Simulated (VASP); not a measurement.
Calculation: PBE GGA, VASP's PBE PAW potentials (set 64) (plane waves; VASP 6.6.1).

Input for VASP

File KPOINTS:
```
Regular mesh
0
gamma
1 1 1
0 0 0
```

File POSCAR:
```
Al31O48
1
    9.1758475656    -4.8065975332     0.0004141407
    9.1758475656     4.8065975332     0.0004141407
    6.6576428475    -0.0000000000     7.9357007201
Al O
31 48
Direct
  0.1760000000   0.1760000000   0.1760000000
  0.0740000000   0.0740000000   0.0740000000
  0.3235920000   0.3208460000   0.3269870000
  0.4260000000   0.4260000000   0.9260000000
  0.1760000000   0.1760000000   0.6760000000
  0.0740000000   0.0740000000   0.5740000000
  0.3240000000   0.3240000000   0.8240000000
  0.4260000000   0.9260000000   0.4260000000
  0.1760000000   0.6760000000   0.1760000000
  0.0740000000   0.5740000000   0.0740000000
  0.3240000000   0.8240000000   0.3240000000
  0.4260000000   0.9260000000   0.9260000000
  0.1760000000   0.6760000000   0.6760000000
  0.0785370000   0.5711020000   0.5679050000
  0.3240000000   0.8240000000   0.8240000000
  0.9260000000   0.4260000000   0.4260000000
  0.6760000000   0.1760000000   0.1760000000
  0.5740000000   0.0740000000   0.0740000000
  0.8240000000   0.3240000000   0.3240000000
  0.9260000000   0.4260000000   0.9260000000
  0.6760000000   0.1760000000   0.6760000000
  0.5694580000   0.0773470000   0.5744530000
  0.8240000000   0.3240000000   0.8240000000
  0.9260000000   0.9260000000   0.4260000000
  0.6760000000   0.6760000000   0.1760000000
  0.5763730000   0.5720990000   0.0726010000
  0.8240000000   0.8240000000   0.3240000000
  0.9260000000   0.9260000000   0.9260000000
  0.6760000000   0.6760000000   0.6760000000
  0.5740000000   0.5740000000   0.5740000000
  0.8240000000   0.8240000000   0.8240000000
  0.2220000000   0.0280000000   0.3750000000
  0.0280000000   0.3750000000   0.2220000000
  0.2780000000   0.4720000000   0.1250000000
  0.1250000000   0.2780000000   0.4720000000
  0.4720000000   0.1250000000   0.2780000000
  0.3750000000   0.2220000000   0.0280000000
  0.2220000000   0.0280000000   0.8750000000
  0.0280000000   0.3750000000   0.7220000000
  0.2805570000   0.4640870000   0.6263200000
  0.1250000000   0.2780000000   0.9720000000
  0.4720000000   0.1250000000   0.7780000000
  0.3740020000   0.2251800000   0.5305270000
  0.2173460000   0.5292860000   0.3754200000
  0.0280000000   0.8750000000   0.2220000000
  0.2780000000   0.9720000000   0.1250000000
  0.1250000000   0.7780000000   0.4720000000
  0.4802990000   0.6247730000   0.2733090000
  0.3750000000   0.7220000000   0.0280000000
  0.2220000000   0.5280000000   0.8750000000
  0.0280000000   0.8750000000   0.7220000000
  0.2780000000   0.9720000000   0.6250000000
  0.1250000000   0.7780000000   0.9720000000
  0.4720000000   0.6250000000   0.7780000000
  0.3750000000   0.7220000000   0.5280000000
  0.7220000000   0.0280000000   0.3750000000
  0.5346820000   0.3720250000   0.2186960000
  0.7780000000   0.4720000000   0.1250000000
  0.6286290000   0.2739170000   0.4717270000
  0.9720000000   0.1250000000   0.2780000000
  0.8750000000   0.2220000000   0.0280000000
  0.7220000000   0.0280000000   0.8750000000
  0.5280000000   0.3750000000   0.7220000000
  0.7780000000   0.4720000000   0.6250000000
  0.6250000000   0.2780000000   0.9720000000
  0.9720000000   0.1250000000   0.7780000000
  0.8750000000   0.2220000000   0.5280000000
  0.7220000000   0.5280000000   0.3750000000
  0.5280000000   0.8750000000   0.2220000000
  0.7780000000   0.9720000000   0.1250000000
  0.6250000000   0.7780000000   0.4720000000
  0.9720000000   0.6250000000   0.2780000000
  0.8750000000   0.7220000000   0.0280000000
  0.7220000000   0.5280000000   0.8750000000
  0.5280000000   0.8750000000   0.7220000000
  0.7780000000   0.9720000000   0.6250000000
  0.6250000000   0.7780000000   0.9720000000
  0.9720000000   0.6250000000   0.7780000000
  0.8750000000   0.7220000000   0.5280000000
```

**INCAR**
```
NELM  =  100   # most electronic steps
ISYM  =  0
LASPH  =  T   # aspherical one-centre terms
ISPIN  =  2   # spin-polarised
PREC  =  Normal
LWAVE  =  F
ISMEAR  =  0
LREAL  =  Auto   # projection in real space or not
NUPDOWN  =  2
GGA  =  PE   # PBE
SIGMA  =  0.05   # width (eV)
NELECT  =  380.0
EDIFFG  =  -0.03
SYSTEM  =  Al31O48
LCHARG  =  F
ISIF  =  2   # forces and stress, cell fixed
ALGO  =  Fast   # Davidson, then RMM-DIIS
NELMIN  =  4
LORBIT  =  10
NSW  =  60   # most ionic steps
IBRION  =  2   # conjugate gradients
MAGMOM  =  79*0.0253
ENCUT  =  400   # plane-wave cut-off (eV)
EDIFF  =  1E-5
```

POTCAR, in this order: Al O (PBE.64 set). Program: vasp_gam.

At this cut-off the stress carries a Pulay error, which pulls relaxed volumes low. The cell is charged, with a uniform compensating background. The supercell is sampled at Γ alone, which is coarse: total energies, pressure and levels can be off, energies of defects by several tenths of an eV. NUPDOWN holds the total moment fixed; other spin states of the vacancy, which may lie lower, were not tried in this run.

Q: Predict the energy per atom (σ→0).

A: 
```json
{
  "energy per atom (σ→0)": "-7.461 eV/atom"
}
```

OSZICAR:
```
...
       N       E                     dE             d eps       ncg     rms          rms(c)
DAV:   1    -0.589435434487E+03   -0.21143E-04   -0.30619E-01   924   0.137E+00    0.271E-01
RMM:   2    -0.589437077074E+03   -0.16426E-02   -0.10521E-02   924   0.222E-01    0.992E-01
RMM:   3    -0.589435014364E+03    0.20627E-02   -0.22519E-03   924   0.111E-01    0.109E-01
RMM:   4    -0.589435887002E+03   -0.87264E-03   -0.50059E-04   923   0.561E-02    0.167E-01
RMM:   5    -0.589435900184E+03   -0.13181E-04   -0.10063E-04   866   0.317E-02    0.976E-02
RMM:   6    -0.589435897708E+03    0.24760E-05   -0.67090E-05   810   0.183E-02
  18 F= -.58943590E+03 E0= -.58942132E+03  d E =-.481090E-03  mag=     2.0000
```

The cell is a supercell with a defect, built from Al2O3 (corundum): vac_Al, charge +1.
